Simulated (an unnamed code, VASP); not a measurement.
# Cross-check of SnS (puckered SnS bilayer, AA) between VASP and the unnamed code, part 2 of 2

One calculation is typed for both programs; each brings its own data sets. How far apart do they land? The structure shown is the start of the unnamed-code relaxation below; VASP solves that cell, so the two are compared at the walk's first step.

VASP 6.6.1 and the unnamed code.

So far: Set-up; the unnamed code: relaxation, PBE with D3(BJ).

### 3. VASP: single point, PBE with D3(BJ), start cell

Level of this step: PBE with D3(BJ); plane waves and PAW (Sn_d, S) (VASP).

The same cell, functional, mesh and smearing now go to VASP, with its own data sets.

Lines of VASP's logs that name or quote its potential files are left out.

Input file INCAR:

```
SYSTEM = SnS
PREC = Accurate
ENCUT = 400
EDIFF = 1E-06
NELM = 120
ISMEAR = -1
SIGMA = 0.05
LREAL = .FALSE.
ALGO = Normal
GGA = PE
IVDW = 12
NBANDS = 49
LORBIT = 11
LWAVE = .FALSE.
LCHARG = .FALSE.
ISIF = 2
LDIPOL = .TRUE.
IDIPOL = 3
DIPOL = 0.5 0.5 0.5
LVHAR = .TRUE.
LASPH = .TRUE.
GGA_COMPAT = .FALSE.
EFERMI = MIDGAP
NELMDL = -8
KPAR = 2
```

Input file POSCAR:

```
SnS
1.0
    4.3000000000      0.0000000000      0.0000000000
    0.0000000000      4.0800000000      0.0000000000
    0.0000000000      0.0000000000     47.5752000000
Sn S
4 4
Direct
    0.0600000000      0.0000000000      0.4130303183
    0.5600000000      0.5000000000      0.4684709681
    0.0600000000      0.0000000000      0.5315290319
    0.5600000000      0.5000000000      0.5869696817
    0.4400000000      0.5000000000      0.4151322538
    0.9400000000      0.0000000000      0.4663690326
    0.4400000000      0.5000000000      0.5336309674
    0.9400000000      0.0000000000      0.5848677462
```

Input file KPOINTS:

```
Automatic mesh
0
Gamma
8 8 1
0 0 0
```

PAW data sets: Sn_d and S (PBE family, release 64).

On the command line:

```console
mpirun -np 2 vasp_std
```

Numbers of over 12 decimals in the logs are rounded to 6 here.

The program printed:

```text
[banner, memory and clock lines left out]
running    2 mpi-ranks, on    1 nodes
 distrk:  each k-point on    1 cores,    2 groups
 distr:  one band on    1 cores,    1 groups

 POSCAR found type information on POSCAR SnS
 POSCAR found :  2 types and       8 ions
 LDA part: xc-table for (Slater+PW92), standard interpolation
 POSCAR, INCAR and KPOINTS ok, starting setup
 FFT: planning ... GRIDC
 FFT: planning ... GRID_SOFT
 FFT: planning ... GRID
 WAVECAR not read
 entering main loop
       N       E                     dE             d eps       ncg     rms          rms(c)
DAV:   1     0.602358537464E+03    0.60236E+03   -0.31133E+04  3106   0.112E+03
DAV:   2     0.496587444575E+02   -0.55270E+03   -0.53983E+03  2983   0.287E+02
DAV:   3    -0.316931138853E+02   -0.81352E+02   -0.79558E+02  3152   0.129E+02
DAV:   4    -0.359131191722E+02   -0.42200E+01   -0.41743E+01  2909   0.323E+01
DAV:   5    -0.360519015308E+02   -0.13878E+00   -0.13856E+00  3378   0.568E+00
DAV:   6    -0.360563131624E+02   -0.44116E-02   -0.44106E-02  3580   0.102E+00
DAV:   7    -0.360564661810E+02   -0.15302E-03   -0.15300E-03  3835   0.157E-01
DAV:   8    -0.360564711808E+02   -0.49997E-05   -0.49985E-05  3508   0.261E-02    0.133E+01
DAV:   9    -0.346562081261E+02    0.14003E+01   -0.31863E+00  3270   0.790E+00    0.917E+00
DAV:  10    -0.346811229850E+02   -0.24915E-01   -0.12535E+00  3321   0.380E+00    0.177E+00
DAV:  11    -0.346408740590E+02    0.40249E-01   -0.20919E-01  3090   0.230E+00    0.710E-01
DAV:  12    -0.346410392982E+02   -0.16524E-03   -0.25618E-02  2865   0.686E-01    0.227E-01
DAV:  13    -0.346409079861E+02    0.13131E-03   -0.14525E-03  3651   0.200E-01    0.998E-02
DAV:  14    -0.346406163881E+02    0.29160E-03   -0.34557E-04  3592   0.123E-01    0.329E-02
[...]
DAV:  21    -0.346411283034E+02   -0.81745E-04   -0.31481E-06  2127   0.605E-03    0.147E-03
DAV:  22    -0.346411630236E+02   -0.34720E-04   -0.49028E-07  1912   0.401E-03    0.105E-03
DAV:  23    -0.346411898988E+02   -0.26875E-04   -0.11039E-06  1947   0.227E-03    0.898E-04
DAV:  24    -0.346412020833E+02   -0.12184E-04   -0.28888E-07  1820   0.208E-03    0.347E-04
DAV:  25    -0.346412082324E+02   -0.61491E-05   -0.13399E-07  1752   0.981E-04    0.490E-04
DAV:  26    -0.346412124692E+02   -0.42368E-05   -0.16992E-07  1778   0.110E-03    0.160E-04
DAV:  27    -0.346412146380E+02   -0.21689E-05   -0.53575E-08  1743   0.769E-04    0.232E-04
DAV:  28    -0.346412155714E+02   -0.93339E-06   -0.34125E-08  1731   0.616E-04
   1 F= -.36821108E+02 E0= -.36821107E+02  d E =-.103553E-05
```

OUTCAR, selected parts (step 3):

```text
ion  position               nearest neighbor table
   1  0.060  0.000  0.413-   6 2.59   5 2.62   5 2.62
   2  0.560  0.500  0.468-   5 2.59   6 2.62   6 2.62   7 3.14
   3  0.060  0.000  0.532-   8 2.59   7 2.62   7 2.62   6 3.14
   4  0.560  0.500  0.587-   7 2.59   8 2.62   8 2.62
   5  0.440  0.500  0.415-   2 2.59   1 2.62   1 2.62
   6  0.940  0.000  0.466-   1 2.59   2 2.62   2 2.62   3 3.14
   7  0.440  0.500  0.534-   4 2.59   3 2.62   3 2.62   2 3.14
   8  0.940  0.000  0.585-   3 2.59   4 2.62   4 2.62

  LATTYP: Found a simple orthorhombic cell.
 ALAT       =     4.0800000000
 B/A-ratio  =     1.0539215686
 C/A-ratio  =    11.6605882353

 Subroutine GETGRP returns: Found  4 space group operations
 (whereof  2 operations were pure point group operations)

The static configuration has the point symmetry C_1h.
 The point group associated with its full space group is C_2v.

 Found     25 irreducible k-points:

   k-points           NKPTS =     25   k-points in BZ     NKDIM =     25   number of bands    NBANDS=     49

   dimension x,y,z NGX =    28 NGY =   28 NGZ =  320
   dimension x,y,z NGXF=    56 NGYF=   56 NGZF=  640

   ENCUT  =  400.0 eV  29.40 Ry    5.42 a.u.   7.01  6.65 77.58*2*pi/ulx,y,z

   NELECT =      80.0000    total number of electrons

 k-points in reciprocal lattice and weights: Automatic mesh
   0.00000000  0.00000000  0.00000000       0.016
   0.12500000  0.00000000  0.00000000       0.031
   0.25000000  0.00000000  0.00000000       0.031
   0.37500000  0.00000000  0.00000000       0.031
   0.50000000  0.00000000  0.00000000       0.016
   0.00000000  0.12500000  0.00000000       0.031
   0.12500000  0.12500000  0.00000000       0.062
   0.25000000  0.12500000  0.00000000       0.062
   0.37500000  0.12500000  0.00000000       0.062
[...]
0.37500000  0.50000000  0.00000000       0.031
   0.50000000  0.50000000  0.00000000       0.016

 dipolmoment           0.000000      0.000000     -0.000000 electrons x Angstroem

 average (electrostatic) potential at core
       1-108.8252       2-108.8756       3-108.8756       4-108.8252       5 -93.4275
       6 -93.6870       7 -93.6870       8 -93.4275

 E-fermi :  -1.5402

 k-point     1 :       0.0000    0.0000    0.0000
  band No.  band energies     occupation
    ...
     36      -4.5555      2.00000
     37      -4.1218      2.00000
     38      -3.8344      2.00000
     39      -3.3206      2.00000
     40      -2.2939      2.00000
     41      -0.4001      0.00000
     42       0.0637      0.00000
     43       0.3845      0.00000
     44       0.6420      0.00000
     45       1.2647      0.00000
    ...

 k-point     2 :       0.1250    0.0000    0.0000
  band No.  band energies     occupation
    ...
     36      -4.5334      2.00000
     37      -3.7119      2.00000
     38      -3.5935      2.00000
     39      -3.3537      2.00000
     40      -2.3532      2.00000
     41      -0.3410      0.00000
     42       0.1537      0.00000
     43       0.4842      0.00000
     44       0.5682      0.00000
     45       1.0477      0.00000
    ...

 k-point     3 :       0.2500    0.0000    0.0000
  band No.  band energies     occupation
    ...
     36      -4.5068      2.00000
     37      -3.5057      2.00000
     38      -2.9571      2.00000
     39      -2.8769      2.00000
     40      -2.5172      2.00000
     41      -0.3034      0.00000
     42      -0.1419      0.00000
     43       0.1290      0.00000
     44       0.4328      0.00000
     45       0.5011      0.00000
    ...

 Edisp (eV)   -2.17989

  Total       3.82152     3.36916     6.08521     0.00000     0.00000     0.00000
  in kB       7.33563     6.46731    11.68091     0.00000     0.00000     0.00000
  external pressure =        8.49 kB  Pullay stress =        0.00 kB

  energy-cutoff  :      400.00
  volume of cell :      834.66
      direct lattice vectors                 reciprocal lattice vectors
     4.300000000  0.000000000  0.000000000     0.232558140  0.000000000  0.000000000
     0.000000000  4.080000000  0.000000000     0.000000000  0.245098039  0.000000000
     0.000000000  0.000000000 47.575200000     0.000000000  0.000000000  0.021019355

 POSITION                                       TOTAL-FORCE (eV/Angst)
 -----------------------------------------------------------------------------------
      0.25800      0.00000     19.65000        -0.547945      0.000000     -0.666866
      2.40800      2.04000     22.28760        -0.756808      0.000000      0.331995
      0.25800      0.00000     25.28760        -0.756808      0.000000     -0.331995
      2.40800      2.04000     27.92520        -0.547945      0.000000      0.666866
      1.89200      2.04000     19.75000         0.537627      0.000000     -0.186901
      4.04200      0.00000     22.18760         0.767126      0.000000     -0.039713
      1.89200      2.04000     25.38760         0.767126      0.000000      0.039713
      4.04200      0.00000     27.82520         0.537627      0.000000      0.186901
 -----------------------------------------------------------------------------------
    total drift:                               -0.002379     -0.000000      0.000025

  FREE ENERGIE OF THE ION-ELECTRON SYSTEM (eV)
  ---------------------------------------------------
  free  energy   TOTEN  =       -36.8211075158 eV

  energy  without entropy=      -36.8211064802  energy(sigma->0) =      -36.82110700

 vacuum level on the upper side and lower side of the slab         2.521         2.521

 total charge
# of ion       s       p       d       tot
------------------------------------------
    1        1.357   0.776  10.005  12.138
    2        1.372   0.770  10.012  12.153
    3        1.372   0.770  10.012  12.153
    4        1.357   0.776  10.005  12.138
    5        1.355   2.354   0.000   3.710
    6        1.362   2.349   0.000   3.711
    7        1.362   2.349   0.000   3.711
    8        1.355   2.354   0.000   3.710
--------------------------------------------------
tot         10.892  12.499  40.033  63.424

[... 3 further parts left out ...]
```

### 4. Side by side

Known differences besides the potentials themselves: the unnamed code cuts the interaction across the vacuum, VASP repeats the sheet with a dipole correction (LDIPOL); the cutoff is 420 eV in the unnamed code and 400 eV in VASP. Total energies have different zeros and are not compared.

Forces (eV/Å; atoms numbered as in POSCAR):

| atom | unnamed code x, y, z | VASP x, y, z |
| --- | --- | --- |
| Sn1 | -0.538, 0.000, -0.667 | -0.548, 0.000, -0.667 |
| Sn2 | -0.746, 0.000, 0.333 | -0.757, 0.000, 0.332 |
| Sn3 | -0.746, 0.000, -0.333 | -0.757, 0.000, -0.332 |
| Sn4 | -0.538, 0.000, 0.667 | -0.548, 0.000, 0.667 |
| S5 | 0.529, 0.000, -0.186 | 0.538, 0.000, -0.187 |
| S6 | 0.756, 0.000, -0.042 | 0.767, 0.000, -0.040 |
| S7 | 0.756, 0.000, 0.042 | 0.767, 0.000, 0.040 |
| S8 | 0.529, 0.000, 0.186 | 0.538, 0.000, 0.187 |

The forces differ by 5.9 meV/Å r.m.s., which is 1.3 % of the r.m.s. force of 0.442 eV/Å (both taken over all components). Where the cell holds vacuum, a pressure given here is an average over it and none of the material.

### 5. What came out

```yaml
r_m_s_force_difference_single_point_pbe_with_d3_bj_start_cell: 1.3 % of the r.m.s. force
```

The r.m.s. force difference is 1.3 % of the r.m.s. force (single point, PBE with D3(BJ), start cell), within the 3 % picked in this series as the mark of a large difference. How closely two codes agree says nothing of how well the functional describes the real material.

[Lines on the potential files, build, host, timing and source positions are cut from VASP's logs without a mark.]

[Logs are printed without paths, hosts, clocks, repeated set-up lines and the standing remarks that a program may print on its own settings, such as how far it seeks lower states.]

[Hosts, paths, dates, database ids (printed as entryN), source tags and the programs' standing remarks are cut or masked in the printed files.]

[VASP runs that did not converge can be left out without a line of their own.]
